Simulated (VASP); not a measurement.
All values below come from PBEsol GGA, VASP's PBE PAW potentials (set 64) (plane waves; VASP).

VASP input:

File POSCAR:
```
YN(100) slab
1
    3.4333366367     0.0000000000     0.0000000000
    0.0000000000     3.4333366367     0.0000000000
    0.0000000000     0.0000000000    24.6355473380
Y N
4 4
Direct
  0.0000000000   0.5000000000   0.3545412219
  0.5000000000   0.0000000000   0.4506999975
  0.0000000000   0.5000000000   0.5493000025
  0.5000000000   0.0000000000   0.6454587781
  0.0000000000   0.5000000000   0.4495230474
  0.5000000000   0.0000000000   0.3563905793
  0.0000000000   0.5000000000   0.6436094207
  0.5000000000   0.0000000000   0.5504769526
```

### INCAR
```
ALGO = Normal
DIPOL = 0.5 0.5 0.5
EDIFF = 1E-6
ENCUT = 450
GGA = PS
IDIPOL = 3
ISMEAR = 0
LASPH = T
LCHARG = F
LDIPOL = T
LMAXMIX = 4
LORBIT = 11
LREAL = F
LVHAR = T
LWAVE = F
NELM = 100
NELMIN = 4
PREC = Normal
SIGMA = 0.05
SYSTEM = YN(100) slab
```

KPOINTS:
```
Automatic mesh
0
Gamma
6 6 1
0 0 0
```

POTCAR, in this order: Y_sv N (PBE.64 set). Program: vasp_std. Read from the step before: WAVECAR.

Output of the run:

**OSZICAR**
```
       N       E                     dE             d eps       ncg     rms          rms(c)
DAV:   1    -0.748698281888E+02   -0.74870E+02   -0.58855E-05   842   0.547E-02    0.222E-02
DAV:   2    -0.748698204641E+02    0.77247E-05   -0.25331E-05   858   0.341E-02    0.806E-03
DAV:   3    -0.748698202240E+02    0.24014E-06   -0.71527E-06   850   0.152E-02    0.389E-03
DAV:   4    -0.748698202630E+02   -0.39054E-07   -0.97007E-07   506   0.606E-03
   1 F= -.74869820E+02 E0= -.74869699E+02  d E =-.242618E-03
```

### OUTCAR
```
------------------------ aborting loop because EDIFF is reached ----------------------------------------
  FORCE on cell =-STRESS in cart. coord.  units (eV):
  Direction    XX          YY          ZZ          XY          YZ          ZX
  --------------------------------------------------------------------------------------
  Total       -4.0493470     -4.0493470     -0.6011545      0.0000000      0.0000000      0.0000000
  in kB      -22.3408957    -22.3408957     -3.3166657      0.0000000      0.0000000      0.0000000
  external PRESSURE =     -15.9994857 kB  Pullay stress =       0.0000000 kB
  volume of cell :      290.40
      direct lattice vectors                 reciprocal lattice vectors
     3.433336637  0.000000000  0.000000000     0.291261856  0.000000000  0.000000000
     0.000000000  3.433336637  0.000000000     0.000000000  0.291261856  0.000000000
     0.000000000  0.000000000 24.635547338     0.000000000  0.000000000  0.040591751
 POSITION                                       TOTAL-FORCE (eV/Angst)
 -----------------------------------------------------------------------------------
      0.00000      1.71667      8.73432         0.000000     -0.000000      0.012029
      1.71667      0.00000     11.10324         0.000000      0.000000     -0.005665
      0.00000      1.71667     13.53231        -0.000000      0.000000      0.005665
      1.71667      0.00000     15.90123        -0.000000      0.000000     -0.012029
      0.00000      1.71667     11.07425        -0.000000      0.000000     -0.012130
      1.71667      0.00000      8.77988         0.000000      0.000000      0.010014
      0.00000      1.71667     15.85567        -0.000000      0.000000     -0.010014
      1.71667      0.00000     13.56130         0.000000      0.000000      0.012130
 -----------------------------------------------------------------------------------
    total drift:                                0.000000      0.000000      0.000000
  FREE ENERGIE OF THE ION-ELECTRON SYSTEM (eV)
  ---------------------------------------------------
  free  energy   TOTEN  =       -74.8698202630 eV

  energy  without entropy=      -74.8695776446  energy(sigma->0) =      -74.86969895

 total charge

# of ion       s       p       d       f       tot
--------------------------------------------------
    1        2.195   6.465   1.072   0.087   9.819
    2        2.203   6.586   1.134   0.105  10.027
    3        2.203   6.586   1.134   0.105  10.027
    4        2.195   6.465   1.072   0.087   9.819
    5        1.245   2.401   0.000   0.000   3.646
    6        1.249   2.362   0.000   0.000   3.611
    7        1.249   2.362   0.000   0.000   3.611
    8        1.245   2.401   0.000   0.000   3.646
--------------------------------------------------
tot         13.782  35.627   4.412   0.385  54.207
```
(Selected blocks of OUTCAR.)

At this cut-off the stress carries a Pulay error, which pulls relaxed volumes low.

The cell is a thin slab with vacuum, built from YN (rock salt): (100) face.
